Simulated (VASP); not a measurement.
Here is the system:

```
C
1.0
    0.00000     1.76792     1.76792
    1.76792     0.00000     1.76792
    1.76792     1.76792     0.00000
C
2
Direct
  0.00000   0.00000   0.00000
  0.25000   0.25000   0.25000
```

The numbers are results of LDA (Ceperley-Alder, Perdew-Zunger), VASP's LDA PAW potentials (set 64) (plane waves; VASP 6.6.1), not measurements. Settings: 520 eV cut-off, 16×16×16 Γ-centred mesh, Gaussian smearing of 0.010 eV, potentials C.

Task: Give the direction-averaged independent-particle dielectric function (no local fields, no excitons; a broadening of 0.1 eV leaves a tail below the gap, and fine structure carries the noise of the k-mesh).

Result: 
```
ħω (eV)     ε₁     ε₂
-------  -----  -----
0.00      5.94   0.00
0.50      5.95   0.00
1.00      5.98   0.00
1.50      6.04   0.00
2.00      6.12   0.00
2.50      6.24   0.00
3.00      6.39   0.00
3.50      6.58   0.00
4.00      6.84   0.00
4.50      7.19   0.00
5.00      7.71   0.00
5.50      8.60   0.49
6.00      9.49   5.02
6.50      9.16   1.79
7.00      7.75   5.37
7.50      9.41   4.57
8.00      9.34   4.17
8.50      9.23   4.48
9.00      9.15   4.22
9.50      9.80   4.00
10.00    10.41   7.37
10.50    12.65   9.12
11.00    13.23  19.72
11.60     2.08  18.24
```
ε₂ peaks at 10.2 eV (height 10.1), 11.1 eV (height 32.0); ε₁(0) averages 5.94, so the electronic refractive index below the gap tends to √5.94 = 2.44.

The compound is C in the diamond structure. It was relaxed first.
